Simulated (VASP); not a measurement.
Output of a VASP run:

OSZICAR:
```
...
DAV:   1     0.978447691032E+02    0.97845E+02   -0.76867E+03  1259   0.101E+03
DAV:   2    -0.242000938145E+01   -0.10026E+03   -0.95567E+02  1432   0.266E+02
DAV:   3    -0.637758434293E+01   -0.39576E+01   -0.39444E+01  1437   0.549E+01
DAV:   4    -0.640688514252E+01   -0.29301E-01   -0.29297E-01  1367   0.486E+00
DAV:   5    -0.640730796946E+01   -0.42283E-03   -0.42282E-03  1462   0.573E-01    0.113E+01
DAV:   6    -0.599893792321E+01    0.40837E+00   -0.86572E-01  1820   0.149E+01    0.839E+00
DAV:   7    -0.598303951973E+01    0.15898E-01   -0.16473E-01  1252   0.350E+00    0.351E+00
DAV:   8    -0.597813780960E+01    0.49017E-02   -0.21897E-02  1307   0.217E+00    0.263E-01
DAV:   9    -0.597772291839E+01    0.41489E-03   -0.26602E-03  1412   0.896E-01    0.746E-02
DAV:  10    -0.597770576347E+01    0.17155E-04   -0.18468E-04  1332   0.165E-01    0.612E-02
DAV:  11    -0.597770632534E+01   -0.56187E-06   -0.10509E-05  1477   0.261E-02    0.630E-02
DAV:  12    -0.597770687468E+01   -0.54934E-06   -0.41606E-07   701   0.470E-03
   1 F= -.59777069E+01 E0= -.59777763E+01  d E =-.597771E+01
       N       E                     dE             d eps       ncg     rms          rms(c)
DAV:   1    -0.597886802165E+01   -0.11617E-02   -0.25137E-02  1252   0.211E+00    0.259E-01
DAV:   2    -0.597772963183E+01    0.11384E-02   -0.27381E-03  1312   0.855E-01    0.109E-01
DAV:   3    -0.597761771966E+01    0.11191E-03   -0.34844E-04  1322   0.215E-01    0.107E-01
DAV:   4    -0.597760623551E+01    0.11484E-04   -0.24186E-05  1287   0.557E-02    0.133E-02
DAV:   5    -0.597760442215E+01    0.18134E-05   -0.86525E-06  1187   0.503E-02    0.566E-03
DAV:   6    -0.597760442972E+01   -0.75677E-08   -0.88360E-07   626   0.123E-02
   2 F= -.59776044E+01 E0= -.59776736E+01  d E =0.102445E-03
       N       E                     dE             d eps       ncg     rms          rms(c)
DAV:   1    -0.597820024588E+01   -0.59582E-03   -0.10364E-02  1247   0.136E+00    0.173E-01
DAV:   2    -0.597773662241E+01    0.46362E-03   -0.11185E-03  1312   0.545E-01    0.680E-02
DAV:   3    -0.597769114212E+01    0.45480E-04   -0.14528E-04  1317   0.139E-01    0.635E-02
DAV:   4    -0.597768700046E+01    0.41417E-05   -0.95951E-06  1297   0.365E-02    0.735E-03
DAV:   5    -0.597768628716E+01    0.71330E-06   -0.34556E-06  1012   0.317E-02
   3 F= -.59776863E+01 E0= -.59777556E+01  d E =0.205875E-04
       N       E                     dE             d eps       ncg     rms          rms(c)
DAV:   1    -0.597771869843E+01   -0.31698E-04   -0.49422E-04  1257   0.300E-01    0.364E-02
DAV:   2    -0.597769769168E+01    0.21007E-04   -0.49636E-05  1327   0.115E-01    0.141E-02
DAV:   3    -0.597769559407E+01    0.20976E-05   -0.66351E-06  1242   0.299E-02    0.136E-02
DAV:   4    -0.597769541198E+01    0.18209E-06   -0.42955E-07   616   0.789E-03
   4 F= -.59776954E+01 E0= -.59777648E+01  d E =0.114627E-04
       N       E                     dE             d eps       ncg     rms          rms(c)
DAV:   1    -0.597771826047E+01   -0.22666E-04   -0.34516E-04  1262   0.248E-01    0.313E-02
DAV:   2    -0.597770251781E+01    0.15743E-04   -0.37490E-05  1327   0.998E-02    0.127E-02
DAV:   3    -0.597770096436E+01    0.15535E-05   -0.48624E-06  1072   0.255E-02    0.123E-02
DAV:   4    -0.597770082394E+01    0.14042E-06   -0.40683E-07   611   0.751E-03
   5 F= -.59777008E+01 E0= -.59777702E+01  d E =0.605074E-05
```

### OUTCAR
```
------------------------ aborting loop because EDIFF is reached ----------------------------------------
  FORCE on cell =-STRESS in cart. coord.  units (eV):
  Direction    XX          YY          ZZ          XY          YZ          ZX
  --------------------------------------------------------------------------------------
  Total       -0.0183152     -0.0183152     -0.0183152     -0.0000000     -0.0000000     -0.0000000
  in kB       -0.5923908     -0.5923908     -0.5923908     -0.0000000     -0.0000000     -0.0000000
  external PRESSURE =      -0.5923908 kB  Pullay stress =       0.0000000 kB
  volume of cell :       49.54
      direct lattice vectors                 reciprocal lattice vectors
    -0.000000000  2.914929213  2.914929213    -0.171530752  0.171530752  0.171530752
     2.914929213 -0.000000000  2.914929213     0.171530752 -0.171530752  0.171530752
     2.914929213  2.914929213 -0.000000000     0.171530752  0.171530752 -0.171530752
  FREE ENERGIE OF THE ION-ELECTRON SYSTEM (eV)
  ---------------------------------------------------
  free  energy   TOTEN  =        -5.9777008239 eV

  energy  without entropy=       -5.9779089654  energy(sigma->0) =       -5.97777020

 reached required accuracy - stopping structural energy minimisation
```
(Selected blocks of OUTCAR.)

### POSCAR
```
HgS
1
   -0.0000000000     2.9146088791     2.9146088791
    2.9146088791    -0.0000000000     2.9146088791
    2.9146088791     2.9146088791     0.0000000000
Hg S
1 1
Direct
  0.0000000000   0.0000000000   0.0000000000
  0.2500000000   0.2500000000   0.2500000000
```

Task: Reconstruct the remaining input files.

Result: Several could match; the one computed here: the input of the run itself, LDA (Ceperley-Alder, Perdew-Zunger), plane waves, VASP's LDA PAW potentials (set 64).

**INCAR**
```
SYSTEM = HgS
PREC = Accurate
ISMEAR = 1
ISIF = 3
ENCUT = 400   ! plane-wave cut-off (eV)
LASPH = .TRUE.   ! aspherical one-centre terms
NELM = 100
SIGMA = 0.1
LMAXMIX = 6
ALGO = Normal
EDIFFG = -0.01
LCHARG = .FALSE.
LREAL = .FALSE.   ! projection in real space or not
EDIFF = 1E-6
LWAVE = .FALSE.
IBRION = 2   ! conjugate gradients
NSW = 60   ! most ionic steps
```

**KPOINTS**
```
Automatic mesh
0
Gamma
10 10 10
0 0 0
```

POTCAR, in this order: Hg S (LDA.64 set). Program: vasp_std.

The compound is HgS in the zinc blende structure, metacinnabar; cinnabar is the stable form. This run relaxes it. Symmetry was kept, so distortions that lower it aren't found. The start is the result of an earlier pass.
